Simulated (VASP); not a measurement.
All values below come from rev-vdW-DF2, VASP's PBE PAW potentials (set 64) (plane waves; VASP).

VASP ran on this input.

### KPOINTS
```
Automatic mesh
0
Gamma
9 9 9
0 0 0
```

INCAR:
```
NELM = 100
ZAB_VDW = -1.8867
PREC = Accurate
LUSE_VDW = .TRUE.
LCHARG = .FALSE.
LASPH = .TRUE.   ! aspherical one-centre terms
PARAM2 = 0.7114
ALGO = Normal   ! blocked Davidson
PARAM1 = 0.1234568
LREAL = .FALSE.   ! projection in real space or not
ENCUT = 520   ! plane-wave cut-off (eV)
AGGAC = 0.0
LWAVE = .FALSE.
SIGMA = 0.05   ! width (eV)
SYSTEM = YN
GGA = MK
ISMEAR = 0   ! Gaussian
EDIFF = 1E-7
ISIF = 2
LMAXMIX = 4   ! l cut-off of mixed one-centre charges
```

**POSCAR**
```
YN
1
    0.0000000000     2.3907761580     2.3907761580
    2.3907761580     0.0000000000     2.3907761580
    2.3907761580     2.3907761580     0.0000000000
Y N
1 1
Direct
  0.0000000000   0.0000000000   0.0000000000
  0.5000000000   0.5000000000   0.5000000000
```

POTCAR, in this order: Y_sv N (PBE.64 set). Program: vasp_std.

The run wrote:

**OUTCAR**
```
 ion  position               nearest neighbor table
   1  0.000  0.000  0.000-   2 2.39   2 2.39   2 2.39   2 2.39   2 2.39   2 2.39
   2  0.500  0.500  0.500-   1 2.39   1 2.39   1 2.39   1 2.39   1 2.39   1 2.39
  LATTYP: Found a face centered cubic cell.
 ALAT       =     4.7815523160
 Subroutine PRICEL returns:
 Original cell was already a primitive cell.
 Subroutine GETGRP returns: Found 48 space group operations
The static configuration has the point symmetry O_h .
The dynamic configuration has the point symmetry O_h .
 Subroutine INISYM returns: Found 48 space group operations
 Subroutine IBZKPT returns following result:
 Found     35 irreducible k-points:

 Following reciprocal coordinates:
            Coordinates               Weight
  0.000000  0.000000  0.000000      1.000000
  0.111111  0.000000  0.000000      8.000000
  0.222222  0.000000  0.000000      8.000000
  0.333333  0.000000  0.000000      8.000000
  0.444444  0.000000  0.000000      8.000000
  0.111111  0.111111  0.000000      6.000000
  0.222222  0.111111  0.000000     24.000000
  0.333333  0.111111  0.000000     24.000000
  0.444444  0.111111  0.000000     24.000000
 -0.444444  0.111111  0.000000     24.000000
 -0.333333  0.111111  0.000000     24.000000
 -0.222222  0.111111  0.000000     24.000000
 -0.111111  0.111111  0.000000     12.000000
  0.222222  0.222222  0.000000      6.000000
  0.333333  0.222222  0.000000     24.000000
  0.444444  0.222222  0.000000     24.000000
 -0.444444  0.222222  0.000000     24.000000
 -0.333333  0.222222  0.000000     24.000000
 -0.222222  0.222222  0.000000     12.000000
  0.333333  0.333333  0.000000      6.000000
  0.444444  0.333333  0.000000     24.000000
 -0.444444  0.333333  0.000000     24.000000
 -0.333333  0.333333  0.000000     12.000000
  0.444444  0.444444  0.000000      6.000000
 -0.444444  0.444444  0.000000     12.000000
  0.333333  0.222222  0.111111     24.000000
  0.444444  0.222222  0.111111     48.000000
 -0.444444  0.222222  0.111111     48.000000
  0.444444  0.333333  0.111111     24.000000
 -0.444444  0.333333  0.111111     48.000000
 -0.333333  0.333333  0.111111     48.000000
 -0.222222  0.333333  0.111111     24.000000
 -0.444444  0.444444  0.111111     24.000000
 -0.333333  0.444444  0.111111     24.000000
 -0.333333  0.444444  0.222222     24.000000
   k-points           NKPTS =     35   k-points in BZ     NKDIM =     35   number of bands    NBANDS=     12
   number of dos      NEDOS =    301   number of ions     NIONS =      2
   total plane-waves  NPLWV =  21952
   dimension x,y,z NGX =    28 NGY =   28 NGZ =   28
   dimension x,y,z NGXF=    56 NGYF=   56 NGZF=   56
   ions per type =               1   1
   PREC   = accura    normal or accurate (medium, high low for compatibility)
   ISTART =      0    job   : 0-new  1-cont  2-samecut
   ICHARG =      2    charge: 1-file 2-atom 10-const
   ISPIN  =      1    spin polarized calculation?
   LNONCOLLINEAR =      F non collinear calculations
   LSORBIT =      F    spin-orbit coupling
   INIWAV =      1    electr: 0-lowe 1-rand  2-diag
   ENCUT  =  520.0 eV  38.22 Ry    6.18 a.u.   6.29  6.29  6.29*2*pi/ulx,y,z
   NELM   =    100;   NELMIN=  2; NELMDL= -5     # of ELM steps
   EDIFF  = 0.1E-06   stopping-criterion for ELM
   LREAL  =      F    real-space projection
   NLSPLINE    = F    spline interpolate recip. space projectors
   LMAXMIX     =    4 max onsite mixed and CHGCAR
   VOSKOWN=      0    Vosko Wilk Nusair interpolation
   EDIFFG = 0.1E-05   stopping-criterion for IOM
   NSW    =      0    number of steps for IOM
   NBLOCK =      1;   KBLOCK =      1    inner block; outer block
   IBRION =     -1    ionic relax: 0-MD 1-quasi-New 2-CG
...
```

File OSZICAR:
```
       N       E                     dE             d eps       ncg     rms          rms(c)
DAV:   1     0.648440871855E+02    0.64844E+02   -0.87665E+03   840   0.134E+03
DAV:   2    -0.153846795375E+02   -0.80229E+02   -0.75172E+02  1132   0.264E+02
DAV:   3    -0.188279412545E+02   -0.34433E+01   -0.34196E+01  1100   0.493E+01
DAV:   4    -0.189167057127E+02   -0.88764E-01   -0.88736E-01  1044   0.735E+00
DAV:   5    -0.189188230836E+02   -0.21174E-02   -0.21173E-02  1080   0.844E-01    0.361E+01
DAV:   6    -0.153275516552E+02    0.35913E+01   -0.17859E+01   992   0.319E+01    0.364E+01
DAV:   7    -0.151836263773E+02    0.14393E+00   -0.12880E+00  1028   0.867E+00    0.264E+01
DAV:   8    -0.151772538653E+02    0.63725E-02   -0.24554E-01  1032   0.471E+00    0.890E+00
DAV:   9    -0.151677512774E+02    0.95026E-02   -0.38653E-02  1040   0.166E+00    0.687E-01
DAV:  10    -0.151678611917E+02   -0.10991E-03   -0.75862E-04  1024   0.267E-01    0.604E-01
DAV:  11    -0.151680134987E+02   -0.15231E-03   -0.76704E-04   940   0.311E-01    0.891E-02
DAV:  12    -0.151680075872E+02    0.59115E-05   -0.75328E-05  1004   0.822E-02    0.107E-01
DAV:  13    -0.151680070883E+02    0.49891E-06   -0.43699E-06  1144   0.190E-02    0.322E-02
DAV:  14    -0.151680069704E+02    0.11788E-06   -0.51071E-07   956   0.719E-03    0.141E-02
DAV:  15    -0.151680068435E+02    0.12693E-06   -0.33542E-07   952   0.588E-03    0.874E-04
DAV:  16    -0.151680068399E+02    0.35886E-08   -0.66424E-09   472   0.895E-04
   1 F= -.15168007E+02 E0= -.15167965E+02  d E =-.836887E-04
```

### OUTCAR
```
------------------------ aborting loop because EDIFF is reached ----------------------------------------
  FORCE on cell =-STRESS in cart. coord.  units (eV):
  Direction    XX          YY          ZZ          XY          YZ          ZX
  --------------------------------------------------------------------------------------
  Total        2.0005625      2.0005625      2.0005625      0.0000000      0.0000000      0.0000000
  in kB      117.2778380    117.2778380    117.2778380      0.0000000      0.0000000      0.0000000
  external PRESSURE =     117.2778380 kB  Pullay stress =       0.0000000 kB
  volume of cell :       27.33
      direct lattice vectors                 reciprocal lattice vectors
     0.000000000  2.390776158  2.390776158    -0.209137103  0.209137103  0.209137103
     2.390776158  0.000000000  2.390776158     0.209137103 -0.209137103  0.209137103
     2.390776158  2.390776158  0.000000000     0.209137103  0.209137103 -0.209137103
 POSITION                                       TOTAL-FORCE (eV/Angst)
 -----------------------------------------------------------------------------------
      0.00000      0.00000      0.00000         0.000000     -0.000000      0.000000
      2.39078      2.39078      2.39078        -0.000000      0.000000     -0.000000
 -----------------------------------------------------------------------------------
    total drift:                                0.000000      0.000000      0.000000
  FREE ENERGIE OF THE ION-ELECTRON SYSTEM (eV)
  ---------------------------------------------------
  free  energy   TOTEN  =       -15.1680068399 eV

  energy  without entropy=      -15.1679231512  energy(sigma->0) =      -15.16796500
```
(Selected blocks of OUTCAR.)

**OUTCAR**
```
 val. band max:        4.4665354179   @ k =   0.0000   0.0000   0.0000

 cond. band min:       4.5829540799   @ k =   0.4444   0.4444   0.0000


 Fermi energy:         4.5188091370

 k-point     1 :       0.0000    0.0000    0.0000
  band No.  band energies     occupation
      1     -36.0737      2.00000
      2     -15.6603      2.00000
      3     -15.6603      2.00000
      4     -15.6603      2.00000
      5      -8.5410      2.00000
      6       4.4665      1.86074
      7       4.4665      1.86074
      8       4.4665      1.86073
      9       7.6825      0.00000
     10       7.6825      0.00000
     11       7.6825      0.00000
     12       9.3095      0.00000

 k-point     2 :       0.1111    0.0000    0.0000
  band No.  band energies     occupation
      1     -36.0551      2.00000
      2     -15.8578      2.00000
      3     -15.6723      2.00000
      4     -15.6723      2.00000
      5      -8.2827      2.00000
      6       3.7092      2.00000
      7       4.0216      2.00000
      8       4.0216      2.00000
      9       7.7945      0.00000
     10       8.0062      0.00000
     11       8.0062      0.00000
     12       9.9892      0.00000

 k-point     3 :       0.2222    0.0000    0.0000
  band No.  band energies     occupation
      1     -36.0077      2.00000
      2     -16.3124      2.00000
      3     -15.7023      2.00000
      4     -15.7023      2.00000
      5      -7.6610      2.00000
      6       2.3026      2.00000
      7       3.1841      2.00000
      8       3.1841      2.00000
      9       8.1383      0.00000
     10       8.8552      0.00000
     11       8.8552      0.00000
     12      11.3575      0.00000

 k-point     4 :       0.3333    0.0000    0.0000
  band No.  band energies     occupation
      1     -35.9531      2.00000
      2     -16.7711      2.00000
      3     -15.7360      2.00000
      4     -15.7360      2.00000
      5      -6.9787      2.00000
      6       1.0456      2.00000
...
```

The compound is YN in the rock salt structure. This cell is one point of a volume scan, at 0.94 of the reference volume.
